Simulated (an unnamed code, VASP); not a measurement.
# Cross-check of Ge71P (amorphous Ge) between VASP and the unnamed code, part 2 of 2

Wanted: the spread between two codes on one cell, functional and k mesh. Of the first pair: The structure shown is the start of the unnamed-code relaxation below; VASP solves that cell, so the two are compared at the walk's first step.

VASP 6.6.1 and the unnamed code.

So far. Step 3 (VASP: single point, PBE, start cell, pair 1): The run ends at a pressure of 0.17 GPa, with forces up to 0.54 eV/Å.

### Step 6. VASP: single point, PBE, relaxed atoms in a fixed cell, pair 2

Level of this step: PBE, zero-moment start; plane waves and PAW (Ge_d, P) (VASP).

The same cell, functional, mesh and smearing now go to VASP, with its own data sets.

Input file INCAR:

```
SYSTEM = Ge71P
PREC = Accurate
ENCUT = 410
EDIFF = 1E-06
NELM = 200
ISMEAR = -1
SIGMA = 0.025
LREAL = Auto
ALGO = Normal
GGA = PE
NBANDS = 584
ISPIN = 2
MAGMOM = -0 -0 -0 0 0 0 -0 0 0 -0 0 0 -0 -0 0 -0 0 0 0 0 -0 0 -0 0 -0 -0 -0 0 -0 -0 -0 0 -0 0 -0 0 -0 0 -0 0 0 -0 -0 -0 -0 0 -0 0 0 0 -0 0 -0 -0 0 0 0 -0 0 0 -0 0 -0 -0 -0 -0 -0 -0 0 -0 -0 0
LORBIT = 11
LWAVE = .FALSE.
LCHARG = .FALSE.
ISIF = 2
LASPH = .TRUE.
GGA_COMPAT = .FALSE.
NCORE = 2
```

Input file POSCAR:

```
Ge71P
1.0
   11.9803000000      0.0000000000      0.0000000000
    0.0000000000     11.9803000000      0.0000000000
    0.0000000000      0.0000000000     11.9803000000
Ge P
71 1
Direct
    0.2617500000      0.9927500000      0.7647500000
    0.3743300000      0.5778100000      0.3935000000
    0.7754600000      0.8274600000      0.7888200000
    0.3702900000      0.3318800000      0.8590200000
    0.1353900000      0.0538400000      0.5050000000
    0.2053300000      0.6254700000      0.6404100000
    0.9539100000      0.9132300000      0.1746900000
    0.0617000000      0.4250300000      0.5398000000
    0.9385900000      0.5621500000      0.9499300000
    0.9970900000      0.9886400000      0.9491800000
    0.5618800000      0.2125700000      0.2876500000
    0.6249500000      0.9677600000      0.7313400000
    0.1106500000      0.8558500000      0.8309400000
    0.6720400000      0.0765700000      0.5566100000
    0.5519500000      0.8143000000      0.3865700000
    0.2454600000      0.9041600000      0.4188600000
    0.4965300000      0.1476700000      0.4740600000
    0.2346900000      0.6800400000      0.0362700000
    0.7390000000      0.3820200000      0.6001500000
    0.4195100000      0.4043200000      0.0485700000
    0.0682900000      0.0983200000      0.1353600000
    0.2434500000      0.3087000000      0.3086800000
    0.6487700000      0.9573800000      0.0487400000
    0.6732600000      0.6115300000      0.0128600000
    0.2709600000      0.8997400000      0.2175600000
    0.8801700000      0.2830000000      0.7764800000
    0.3723500000      0.7176800000      0.7356500000
    0.6956400000      0.6341000000      0.8043400000
    0.6668100000      0.3951800000      0.2553300000
    0.5604200000      0.6292500000      0.4837400000
    0.6888800000      0.0620600000      0.2205300000
    0.5416500000      0.3754700000      0.7146400000
    0.5290900000      0.5895800000      0.6884500000
    0.1589100000      0.4692500000      0.2100400000
    0.8721300000      0.3609200000      0.2414700000
    0.8249100000      0.8663100000      0.9917300000
    0.8958900000      0.8601800000      0.3773700000
    0.9435100000      0.2973100000      0.4247800000
    0.7288600000      0.5148900000      0.4239300000
    0.8536600000      0.1761900000      0.5803300000
    0.3489900000      0.5619200000      0.1699300000
    0.6228600000      0.4140600000      0.0509900000
    0.4371400000      0.7680500000      0.2163500000
    0.3870200000      0.2777800000      0.5972000000
    0.0821800000      0.3229100000      0.7234800000
    0.9654000000      0.2152900000      0.9766100000
    0.7127300000      0.9455300000      0.3917500000
    0.2155700000      0.1703300000      0.6654900000
    0.1098700000      0.7792200000      0.1654900000
    0.8579000000      0.5081300000      0.7529100000
    0.6598500000      0.2784700000      0.8791100000
    0.9598800000      0.8270200000      0.6871800000
    0.9835200000      0.6216100000      0.6132600000
    0.9506700000      0.9767400000      0.5443800000
    0.2219000000      0.4657700000      0.7885100000
    0.4297500000      0.9482900000      0.4793600000
    0.8517300000      0.1760800000      0.1518100000
    0.1189600000      0.6344600000      0.8756700000
    0.9021700000      0.6511700000      0.4142600000
    0.0914900000      0.1730900000      0.3411000000
    0.2686300000      0.4144900000      0.4839100000
    0.0011000000      0.4059700000      0.0755300000
    0.5698700000      0.0817100000      0.8988400000
    0.2808300000      0.0762100000      0.1082100000
    0.8498700000      0.6818800000      0.1002000000
    0.5454400000      0.7728300000      0.0425300000
    0.4319200000      0.9045700000      0.6750400000
    0.3883400000      0.2423700000      0.1777600000
    0.3744400000      0.7948200000      0.9346800000
    0.0850800000      0.6360900000      0.3162800000
    0.3703600000      0.0113200000      0.9339700000
    0.2277300000      0.7039600000      0.4466800000
```

Input file KPOINTS:

```
Automatic mesh
0
Gamma
1 1 1
0 0 0
```

The projector-augmented-wave data sets are Ge_d and P (PBE family, release 64).

On the command line:

```console
$ mpirun -np 8 vasp_gam
```

Output:

```text
[... set-up lines as in an earlier step ...]
 entering main loop
       N       E                     dE             d eps       ncg     rms          rms(c)
DAV:   1     0.188034543391E+05    0.18803E+05   -0.35873E+05  2384   0.476E+03
DAV:   2     0.433538184775E+04   -0.14468E+05   -0.13950E+05  2336   0.108E+03
DAV:   3     0.543138594543E+03   -0.37922E+04   -0.36420E+04  2336   0.298E+02
DAV:   4    -0.233150769212E+03   -0.77629E+03   -0.71451E+03  2664   0.127E+02
[...]
DAV:  16    -0.311219154519E+03   -0.50723E-04   -0.42771E-04  3536   0.714E-02    0.582E-03
DAV:  17    -0.311219162926E+03   -0.84069E-05   -0.68508E-05  2592   0.317E-02    0.414E-03
DAV:  18    -0.311219163429E+03   -0.50283E-06   -0.85245E-06  2136   0.269E-02
   1 F= -.31121916E+03 E0= -.31120179E+03  d E =-.347480E-01  mag=     0.0002
```

Hardware: 8 MPI ranks of Intel Xeon 6975P-C (Granite Rapids), shared host.

Parts of OUTCAR (step 6):

```text
  FREE ENERGIE OF THE ION-ELECTRON SYSTEM (eV)
  ---------------------------------------------------
  free  energy   TOTEN  =      -311.2191634288 eV

  energy  without entropy=     -311.1844154603  energy(sigma->0) =     -311.20178944

 magnetization (x)
# of ion       s       p       d       tot
------------------------------------------
    1        0.000  -0.000   0.000  -0.000
    2       -0.000   0.000   0.000   0.000
    3       -0.000   0.000  -0.000   0.000
    4        0.000   0.000   0.000   0.000
    5       -0.000   0.000  -0.000   0.000
    6       -0.000   0.000   0.000   0.000
    7        0.000   0.000  -0.000   0.000
    8       -0.000   0.000   0.000   0.000
    9        0.000   0.000   0.000   0.000
   10        0.000   0.000   0.000   0.000
   11       -0.000  -0.000  -0.000  -0.000
   12        0.000   0.000   0.000   0.000
   13        0.000   0.000   0.000   0.000
[...]
--------------------------------------------------
tot          0.000   0.000   0.000   0.000
```

The run ends at a pressure of 0.17 GPa, with forces up to 0.046 eV/Å.

### Step 7. Side by side

The largest component of a force difference here is 7 meV/Å.

### Step 8. Outcome

* r.m.s. force difference (single point, PBE, start cell, pair 1): 2.5 meV/Å
* r.m.s. force difference (single point, PBE, relaxed atoms in a fixed cell, pair 2): 2.5 meV/Å

The r.m.s. force difference is 2.5 meV/Å (single point, PBE, relaxed atoms in a fixed cell, pair 2), within the 12 meV/Å picked in this series as the mark of a large difference. How closely two codes agree says nothing of how well the functional describes the real material.

[Lines on the potential files, build, host, timing and source positions are cut from VASP's logs without a mark.]

[Logs are printed without paths, hosts, clocks, repeated set-up lines and the standing remarks that a program may print on its own settings, such as how far it seeks lower states.]

[Hosts, paths, dates, database ids (printed as entryN), source tags and the programs' standing remarks are cut or masked in the printed files.]

[VASP runs that did not converge can be left out without a line of their own.]
